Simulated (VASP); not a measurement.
Given:

```
CELL_PARAMETERS angstrom
      0.00000     2.96052     2.96052
      2.96052     0.00000     2.96052
      2.96052     2.96052     0.00000
ATOMIC_POSITIONS crystal
  Cd 0.00000 0.00000 0.00000
  S  0.25000 0.25000 0.25000
```

Computed with PBE GGA, VASP's PBE PAW potentials (set 64) (plane waves; VASP 6.6.1). Run with 480 eV cut-off, 10×10×10 Γ-centred mesh, Gaussian smearing of 0.050 eV, potentials Cd S.

Each row applies one change to this cell, which was relaxed at other settings and keeps the small stress of the first row; at a fixed cut-off the stress holds a Pulay part, so it need not integrate to ΔE exactly. Stress is in GPa, positive when the cell is compressed; gaps are those on the k-mesh, and 0.00 means metallic.

| change | ΔE (meV/atom) | σxx | σyy | σzz | largest shear component, with its sign (GPa) | gap (eV) |
|---|---|---|---|---|---|---|
| none | 0.0 | 0.42 | 0.42 | 0.42 | 0.00 | 1.05 |
| isotropic strain of +0.5 % | -0.2 | -0.39 | -0.39 | -0.39 | 0.00 | 1.02 |
| isotropic strain of -0.5 % | 2.2 | 1.28 | 1.28 | 1.28 | 0.00 | 1.08 |
| isotropic strain of +1.0 % | 1.6 | -1.13 | -1.13 | -1.13 | 0.00 | 0.98 |
| isotropic strain of -1.0 % | 6.5 | 2.20 | 2.20 | 2.20 | 0.00 | 1.12 |
| isotropic strain of +1.5 % | 5.1 | -1.82 | -1.82 | -1.82 | 0.00 | 0.95 |
| isotropic strain of -1.5 % | 13.0 | 3.20 | 3.20 | 3.20 | 0.00 | 1.15 |
| isotropic strain of +2.0 % | 10.4 | -2.46 | -2.46 | -2.46 | 0.00 | 0.91 |
| isotropic strain of -2.0 % | 21.9 | 4.27 | 4.27 | 4.27 | 0.00 | 1.18 |
| isotropic strain of +2.5 % | 17.3 | -3.05 | -3.05 | -3.05 | 0.00 | 0.88 |
| isotropic strain of -2.5 % | 33.2 | 5.42 | 5.42 | 5.42 | 0.00 | 1.22 |
| isotropic strain of +3.0 % | 25.6 | -3.60 | -3.60 | -3.60 | 0.00 | 0.85 |
| isotropic strain of -3.0 % | 47.2 | 6.65 | 6.65 | 6.65 | 0.00 | 1.25 |

Failed runs are left out, and for metals the shear rows, which the mesh's noise covers.

The compound is CdS in the zinc blende structure, a metastable form; wurtzite is the usual one.
